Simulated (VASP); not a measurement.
A 71-atom supercell of AlN (wurtzite) holds Al vacancy in charge state +2. It is computed twice, with the total moment held at 1 and at 3 μB, each time at fixed atomic positions from a PBE relaxation. Level of theory: HSE06 screened hybrid, VASP's PBE PAW potentials (set 64) (plane waves; VASP). Run with PREC = Normal, LREAL = Auto, ISYM = 0, NELECT = 283.0, EDIFF = 1E-5, 400 eV cut-off, 1×1×1 Γ-centred mesh, Gaussian smearing of 0.050 eV, potentials Al N.

The cell is charged, with a uniform compensating background. The supercell is sampled at Γ alone, which is coarse: total energies, pressure and levels can be off, energies of defects by several tenths of an eV.

**Question.** Which spin state lies lower, and by how much?

**Answer.** The state with 1 μB lies lower, by 0.31 eV at these PBE geometries. HSE06 forces of up to 0.8 and 1.0 eV/Å remain on the atoms, so relaxing them in HSE06 could change the difference markedly.

The cell is a supercell with a defect, built from AlN (wurtzite). The cell's shape comes from PBE too.
